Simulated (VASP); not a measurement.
Consider the following.

```
CELL_PARAMETERS angstrom
      2.06047    -3.61002     0.00000
      2.06047     3.61002     0.00000
      0.00000     0.00000     5.90046
ATOMIC_POSITIONS crystal
  Mn 0.00000 0.00000 0.50000
  Mn 0.00000 0.00000 0.00000
  Sb 0.33333 0.66667 0.25000
  Sb 0.67695 0.34362 0.75000
```
Starting moments (μB, in the order of the record's atoms Mn Mn Sb Sb): 3.6 3.6 0.0 0.0.

These are PBE GGA + U (Dudarev), VASP's PBE PAW potentials (set 64) (plane waves; VASP) values and carry that method's errors. Numerical set-up: 400 eV cut-off, 8×8×5 Γ-centred mesh, first-order Methfessel-Paxton smearing of 0.10 eV, potentials Mn_pv Sb, U − J: Mn 3.00 eV.

The moments were started parallel, and other spin orders were not tried in this run.

Question: Which forces act on the atoms, in eV/Å?

Answer: 
| atom | Fx | Fy | Fz |
|---|---|---|---|
| Mn1 | 0.126 | 0.005 | -0.006 |
| Mn2 | 0.126 | 0.005 | 0.006 |
| Sb3 | -0.010 | 0.060 | 0.000 |
| Sb4 | -0.242 | -0.070 | 0.000 |

Question: Give the stress tensor in GPa (positive for a compressed cell).

Answer: 
```
4.18  0.41  0.00
0.41  3.39  0.00
0.00  0.00  4.54
```
The pressure is its mean diagonal, 4.04 GPa.

The compound is MnSb in the NiAs type structure. The cell was not relaxed at this level, atoms are displaced from their ideal sites. The run is one of a series of settings (LDAU = .TRUE., LDAUJ = 0 0, LDAUL = 2 -1, LDAUTYPE = 2, LDAUU = 3.0 0 against the base run), some of them coarse on purpose.
